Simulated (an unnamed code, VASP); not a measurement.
# Ta (Ta(100)) in two plane-wave programs, part 2 of 2

Wanted: the spread between two codes on one cell, functional and k mesh.

VASP 6.6.1 and the unnamed code.

So far: Starting point; the unnamed code: band structure, PBE.

## Step 3: VASP: band structure, PBE

Level of this step: PBE; plane waves and PAW (Ta) (VASP).

The same cell, functional, mesh and smearing now go to VASP, with its own data sets and cutoff.

Lines of VASP's logs that name or quote its potential files are left out.

Input file INCAR:

```
SYSTEM = Ta
PREC = Normal
ENCUT = 300
EDIFF = 1E-06
NELM = 120
ISMEAR = -1
SIGMA = 0.1
LREAL = .FALSE.
ALGO = Fast
GGA = PE
NBANDS = 35
LORBIT = 11
LWAVE = .FALSE.
LCHARG = .TRUE.
IDIPOL = 3
LDIPOL = .TRUE.
DIPOL = 0.5 0.5 0.5
LVHAR = .TRUE.
LVACPOTAV = .TRUE.
LELF = .TRUE.
NEDOS = 1500
```

Input file POSCAR:

```
Ta
1.0
    3.3100000000      0.0000000000      0.0000000000
    0.0000000000      3.3100000000      0.0000000000
    0.0000000000      0.0000000000     27.9300000000
Ta
7
Direct
    0.0000000000      0.0000000000      0.3222341568
    0.5000000000      0.5000000000      0.3814894379
    0.0000000000      0.0000000000      0.4407447189
    0.5000000000      0.5000000000      0.5000000000
    0.0000000000      0.0000000000      0.5592552811
    0.5000000000      0.5000000000      0.6185105621
    0.0000000000      0.0000000000      0.6777658432
```

Input file KPOINTS:

```
Automatic mesh
0
Gamma
12 12 1
0 0 0
```

Input file KPOINTS_OPT:

```
Line mode
14
Line-mode
Reciprocal
  0.50000000   0.50000000   0.00000000 M
  0.00000000   0.00000000   0.00000000 GAMMA

  0.00000000   0.00000000   0.00000000 GAMMA
  0.00000000   0.50000000   0.00000000 X

  0.00000000   0.50000000   0.00000000 X
  0.50000000   0.50000000   0.00000000 M
```

The projector-augmented-wave data sets are Ta (PBE family, release 64).

On the command line:

```sh
$ mpirun -np 2 vasp_std
```

Numbers of over 12 decimals in the logs are rounded to 6 here.

What it wrote:

```text
[banner, memory and clock lines left out]
running    2 mpi-ranks, on    1 nodes
 distrk:  each k-point on    2 cores,    1 groups
 distr:  one band on    1 cores,    2 groups

 POSCAR found type information on POSCAR Ta
 POSCAR found :  1 types and       7 ions
 LDA part: xc-table for (Slater+PW92), standard interpolation
|                                                                             |
|           W    W    AA    RRRRR   N    N  II  N    N   GGGG   !!!           |
|           W    W   A  A   R    R  NN   N  II  NN   N  G    G  !!!           |
|           W    W  A    A  R    R  N N  N  II  N N  N  G       !!!           |
|           W WW W  AAAAAA  RRRRR   N  N N  II  N  N N  G  GGG   !            |
|           WW  WW  A    A  R   R   N   NN  II  N   NN  G    G                |
|           W    W  A    A  R    R  N    N  II  N    N   GGGG   !!!           |
|                                                                             |
|     The number of bands has been changed from the values supplied in        |
|     The orbitals not found in the WAVECAR file will be initialized with     |
|     random numbers, which is usually adequate. For correlated               |
|     calculations, however, you should redo the groundstate calculation.     |
|     I found NBANDS = 35. Now, NBANDS = 36.                                  |
|                                                                             |

 POSCAR, INCAR and KPOINTS ok, starting setup
 FFT: planning ... GRIDC
 FFT: planning ... GRID_SOFT
 FFT: planning ... GRID
 WAVECAR not read
 entering main loop
       N       E                     dE             d eps       ncg     rms          rms(c)
DAV:   1     0.679525437193E+02    0.67953E+02   -0.86089E+03  2032   0.473E+02
DAV:   2    -0.745508348912E+02   -0.14250E+03   -0.12869E+03  2936   0.118E+02
DAV:   3    -0.878328996091E+02   -0.13282E+02   -0.12555E+02  2552   0.345E+01
DAV:   4    -0.884122364102E+02   -0.57934E+00   -0.57073E+00  3096   0.749E+00
DAV:   5    -0.884343285436E+02   -0.22092E-01   -0.22049E-01  3124   0.139E+00    0.359E+01
RMM:   6    -0.114969290335E+03   -0.26535E+02   -0.62794E+01  2840   0.168E+01    0.242E+01
RMM:   7    -0.104910802069E+03    0.10058E+02   -0.40056E+01  2589   0.144E+01    0.206E+01
RMM:   8    -0.844887515261E+02    0.20422E+02   -0.84851E+00  2135   0.785E+00    0.121E+01
RMM:   9    -0.807217777500E+02    0.37670E+01   -0.19417E+00  2348   0.400E+00    0.691E+00
RMM:  10    -0.805941781913E+02    0.12760E+00   -0.51746E-01  2872   0.183E+00    0.629E+00
RMM:  11    -0.806061968459E+02   -0.12019E-01   -0.91278E-02  3121   0.735E-01    0.620E+00
RMM:  12    -0.806269980473E+02   -0.20801E-01   -0.10401E-02  3138   0.236E-01    0.622E+00
RMM:  13    -0.801162041581E+02    0.51079E+00   -0.67236E-02  3160   0.633E-01    0.496E+00
RMM:  14    -0.794310681292E+02    0.68514E+00   -0.47934E-01  3842   0.164E+00    0.178E+00
[...]
RMM:  29    -0.793691310871E+02    0.48950E-03   -0.17995E-04  3958   0.314E-02    0.191E-01
RMM:  30    -0.793686602058E+02    0.47088E-03   -0.35915E-04  4010   0.438E-02    0.966E-02
RMM:  31    -0.793685871631E+02    0.73043E-04   -0.32347E-05  3557   0.132E-02    0.713E-02
RMM:  32    -0.793685247121E+02    0.62451E-04   -0.58042E-05  3768   0.180E-02    0.359E-02
RMM:  33    -0.793685179101E+02    0.68020E-05   -0.56980E-05  3727   0.174E-02    0.122E-02
RMM:  34    -0.793685259030E+02   -0.79929E-05   -0.54020E-06  2854   0.594E-03    0.183E-02
RMM:  35    -0.793685292822E+02   -0.33792E-05   -0.11773E-06  1610   0.311E-03    0.218E-02
RMM:  36    -0.793685291072E+02    0.17501E-06   -0.38795E-07  1398   0.180E-03
|                                                                             |
|           W    W    AA    RRRRR   N    N  II  N    N   GGGG   !!!           |
|           W    W   A  A   R    R  NN   N  II  NN   N  G    G  !!!           |
|           W    W  A    A  R    R  N N  N  II  N N  N  G       !!!           |
|           W WW W  AAAAAA  RRRRR   N  N N  II  N  N N  G  GGG   !            |
|           WW  WW  A    A  R   R   N   NN  II  N   NN  G    G                |
|           W    W  A    A  R    R  N    N  II  N    N   GGGG   !!!           |
|                                                                             |
|     Did not find any points to average over, which means that no vacuum     |
|     field-free region was found. Please increase the size of  your cell     |
|     in the dimension of the dipole correction to obtain accurate            |
|     workfunction values.                                                    |
|                                                                             |

   1 F= -.79368529E+02 E0= -.79244511E+02  d E =-.248036E+00
 Start KPOINTS_OPT (optional k-point list driver)
k-point batch [1-28\42]
       N       E                     dE             ncg
DAV:   1     0.183407390435E+04   -0.10864E+05     2016
DAV:   2    -0.154162504539E+04   -0.33757E+04     2816
DAV:   3    -0.190876494073E+04   -0.36714E+03     2772
DAV:   4    -0.192789389345E+04   -0.19129E+02     3128
DAV:   5    -0.192850412552E+04   -0.61023E+00     3136
DAV:   6    -0.192852549731E+04   -0.21372E-01     3264
DAV:   7    -0.192852622564E+04   -0.72832E-03     3288
DAV:   8    -0.192852625333E+04   -0.27694E-04     3064
DAV:   9    -0.192852625463E+04   -0.13000E-05     2344
DAV:  10    -0.192852625481E+04   -0.17534E-06     2088
k-point batch [29-42\42]
       N       E                     dE             ncg
DAV:   1     0.583752271934E+04   -0.12039E+05     1008
DAV:   2     0.412351645890E+04   -0.17140E+04     1484
DAV:   3     0.393698105299E+04   -0.18654E+03     1312
DAV:   4     0.392940497383E+04   -0.75761E+01     1584
DAV:   5     0.392916969557E+04   -0.23528E+00     1504
DAV:   6     0.392916008225E+04   -0.96133E-02     1632
DAV:   7     0.392915993844E+04   -0.14381E-03     1536
DAV:   8     0.392915993545E+04   -0.29940E-05     1424
DAV:   9     0.392915993533E+04   -0.11986E-06     1104
```

From OUTCAR (step 3):

```text
ion  position               nearest neighbor table
   1  0.000  0.000  0.322-   2 2.87   2 2.87   2 2.87   2 2.87   3 3.31
   2  0.500  0.500  0.381-   3 2.87   3 2.87   3 2.87   3 2.87   1 2.87   1 2.87   1 2.87   1 2.87
                             4 3.31
   3  0.000  0.000  0.441-   2 2.87   2 2.87   2 2.87   2 2.87   4 2.87   4 2.87   4 2.87   4 2.87
                             1 3.31   5 3.31
   4  0.500  0.500  0.500-   3 2.87   5 2.87   3 2.87   5 2.87   3 2.87   5 2.87   3 2.87   5 2.87
                             2 3.31   6 3.31
   5  0.000  0.000  0.559-   6 2.87   6 2.87   6 2.87   6 2.87   4 2.87   4 2.87   4 2.87   4 2.87
                             7 3.31   3 3.31
   6  0.500  0.500  0.619-   5 2.87   5 2.87   5 2.87   5 2.87   7 2.87   7 2.87   7 2.87   7 2.87
                             4 3.31
   7  0.000  0.000  0.678-   6 2.87   6 2.87   6 2.87   6 2.87   5 3.31

  LATTYP: Found a simple tetragonal cell.
 ALAT       =     3.3100000000
 C/A-ratio  =     8.4380664653

 Subroutine GETGRP returns: Found 16 space group operations
 (whereof 16 operations were pure point group operations)

The static configuration has the point symmetry D_4h.

 Found     28 irreducible k-points:

   k-points           NKPTS =     28   k-points in BZ     NKDIM =     28   number of bands    NBANDS=     36

   dimension x,y,z NGX =    14 NGY =   14 NGZ =  120
   dimension x,y,z NGXF=    28 NGYF=   28 NGZF=  240

   ENCUT  =  300.0 eV  22.05 Ry    4.70 a.u.   4.67  4.67 39.44*2*pi/ulx,y,z

   NELECT =      35.0000    total number of electrons

 k-points in reciprocal lattice and weights: Automatic mesh
   0.00000000  0.00000000  0.00000000       0.007
   0.08333333  0.00000000  0.00000000       0.028
   0.16666667  0.00000000  0.00000000       0.028
   0.25000000  0.00000000  0.00000000       0.028
   0.33333333  0.00000000  0.00000000       0.028
   0.41666667  0.00000000  0.00000000       0.028
   0.50000000  0.00000000  0.00000000       0.014
   0.08333333  0.08333333  0.00000000       0.028
   0.16666667  0.08333333  0.00000000       0.056
[...]
0.50000000  0.41666667  0.00000000       0.028
   0.50000000  0.50000000  0.00000000       0.007

 dipolmoment           0.000000      0.000000     -0.000000 electrons x Angstroem

 average (electrostatic) potential at core
       1 -41.8096       2 -40.7352       3 -40.5531       4 -40.5374       5 -40.5531
       6 -40.7352       7 -41.8096

 E-fermi :   0.2599

 k-point     1 :       0.0000    0.0000    0.0000
  band No.  band energies     occupation
    ...
      9      -2.8488      2.00000
     10      -2.1165      2.00000
     11      -0.9122      1.99998
     12       0.1541      1.48478
     13       0.1958      1.31024
     14       0.5485      0.10570
     15       0.7229      0.01932
     16       0.7229      0.01932
     17       0.7924      0.00969
     18       0.7924      0.00969
    ...

 k-point     2 :       0.0833    0.0000    0.0000
  band No.  band energies     occupation
    ...
     10      -2.0552      2.00000
     11      -0.9434      1.99999
     12       0.0714      1.73645
     13       0.1449      1.51912
     14       0.2741      0.92942
     15       0.5027      0.16212
     16       0.5369      0.11799
     17       0.7754      0.01148
     18       0.7811      0.01084
     19       0.8776      0.00414
    ...

 k-point     3 :       0.1667    0.0000    0.0000
  band No.  band energies     occupation
    ...
     12      -0.2074      1.98149
     13      -0.0136      1.87819
     14       0.0091      1.84948
     15       0.0851      1.70341
     16       0.2091      1.24876
     17       0.3716      0.49332
     18       0.5612      0.09374
     19       0.6332      0.04675
     20       1.1479      0.00028
     21       1.1544      0.00026
    ...

  Total       -7.5839068     -7.5839068     -4.8784946      0.0000000      0.0000000      0.0000000
  in kB      -39.7078750    -39.7078750    -25.5428581      0.0000000      0.0000000      0.0000000
  external PRESSURE =     -34.9862027 kB  Pullay stress =       0.0000000 kB

  energy-cutoff  :      300.00
  volume of cell :      306.00
      direct lattice vectors                 reciprocal lattice vectors
     3.310000000  0.000000000  0.000000000     0.302114804  0.000000000  0.000000000
     0.000000000  3.310000000  0.000000000     0.000000000  0.302114804  0.000000000
     0.000000000  0.000000000 27.930000000     0.000000000  0.000000000  0.035803795

 POSITION                                       TOTAL-FORCE (eV/Angst)
 -----------------------------------------------------------------------------------
      0.00000      0.00000      9.00000         0.000000      0.000000      1.358609
      1.65500      1.65500     10.65500         0.000000     -0.000000     -1.164052
      0.00000      0.00000     12.31000        -0.000000      0.000000     -0.350347
      1.65500      1.65500     13.96500        -0.000000      0.000000     -0.000000
      0.00000      0.00000     15.62000        -0.000000      0.000000      0.350347
      1.65500      1.65500     17.27500        -0.000000     -0.000000      1.164052
      0.00000      0.00000     18.93000         0.000000      0.000000     -1.358609
 -----------------------------------------------------------------------------------
    total drift:                                0.000000      0.000000      0.000000

  FREE ENERGIE OF THE ION-ELECTRON SYSTEM (eV)
  ---------------------------------------------------
  free  energy   TOTEN  =       -79.3685291072 eV

  energy  without entropy=      -79.1204934731  energy(sigma->0) =      -79.24451129

 vacuum level on the upper side and lower side of the slab         4.261         4.261

 total charge
# of ion       s       p       d       tot
------------------------------------------
    1        0.697   0.438   3.037   4.172
    2        0.713   0.709   3.347   4.769
    3        0.704   0.714   3.379   4.796
    4        0.707   0.720   3.364   4.791
    5        0.704   0.714   3.379   4.796
    6        0.713   0.709   3.347   4.769
    7        0.697   0.438   3.037   4.172
--------------------------------------------------
tot          4.933   4.442  22.888  32.263

[... 3 further parts left out ...]
```

This run has no spin polarisation. Its electron count is odd, so without a moment it is a metal by construction. The data set Ta keeps the semicore shell frozen, which is cheaper and a little less accurate.

## Step 4: Comparison

Known differences besides the PAW data sets themselves: the data sets hold 91 valence electrons in the unnamed code (default PAW (the set named soft_2) files) and 35 in VASP; the cutoff is 420 eV in the unnamed code and 300 eV in VASP (PREC = Normal); VASP leaves aspherical gradient terms in its spheres out (LASPH is not set), the unnamed code keeps them. Total energies have different zeros and are not compared.

Both answers:

| quantity | unnamed code | VASP | difference |
| --- | --- | --- | --- |
| work function, lower of the two faces (eV) | 4.00 | 4.00 | 0.00 |
| work function, higher of the two faces (eV) | 4.00 | 4.00 | 0.00 |

Forces (eV/Å; atoms numbered as in POSCAR):

| atom | unnamed code x, y, z | VASP x, y, z |
| --- | --- | --- |
| Ta1 | 0.000, 0.000, 1.177 | 0.000, 0.000, 1.359 |
| Ta2 | 0.000, 0.000, -1.118 | 0.000, 0.000, -1.164 |
| Ta3 | 0.000, 0.000, -0.346 | 0.000, 0.000, -0.350 |
| Ta4 | 0.000, 0.000, 0.000 | 0.000, 0.000, 0.000 |
| Ta5 | 0.000, 0.000, 0.346 | 0.000, 0.000, 0.350 |
| Ta6 | 0.000, 0.000, 1.118 | 0.000, 0.000, 1.164 |
| Ta7 | 0.000, 0.000, -1.177 | 0.000, 0.000, -1.359 |

The forces differ by 58 meV/Å r.m.s., which is 10.3 % of the r.m.s. force of 0.56 eV/Å (both taken over all components). Levels from 3 eV below to 2 eV above the Fermi level differ by 4 meV r.m.s. and 12 meV at most; each VASP level is matched to the nearest of the unnamed code, which flatters the figure a little.

## Step 5: Results

| Quantity | Value |
| --- | --- |
| r.m.s. force difference (band structure, PBE) | 10 % of the r.m.s. force |

What this shows: The r.m.s. force difference is 10 % of the r.m.s. force (band structure, PBE), beyond the 3 % picked in this series as the mark of a large difference. No further run finished for the band structure, PBE pair; the unlike valence counts (91 against 35 electrons) are a candidate cause, untested here. 2 further runs on this material are not shown. Differences of this kind measure data sets and numerical settings, not the functional's error against experiment.

[Lines on the potential files, build, host, timing and source positions are cut from VASP's logs without a mark.]

[Logs are printed without paths, hosts, clocks, repeated set-up lines and the standing remarks that a program may print on its own settings, such as how far it seeks lower states.]

[Hosts, paths, dates, database ids (printed as entryN), source tags and the programs' standing remarks are cut or masked in the printed files.]
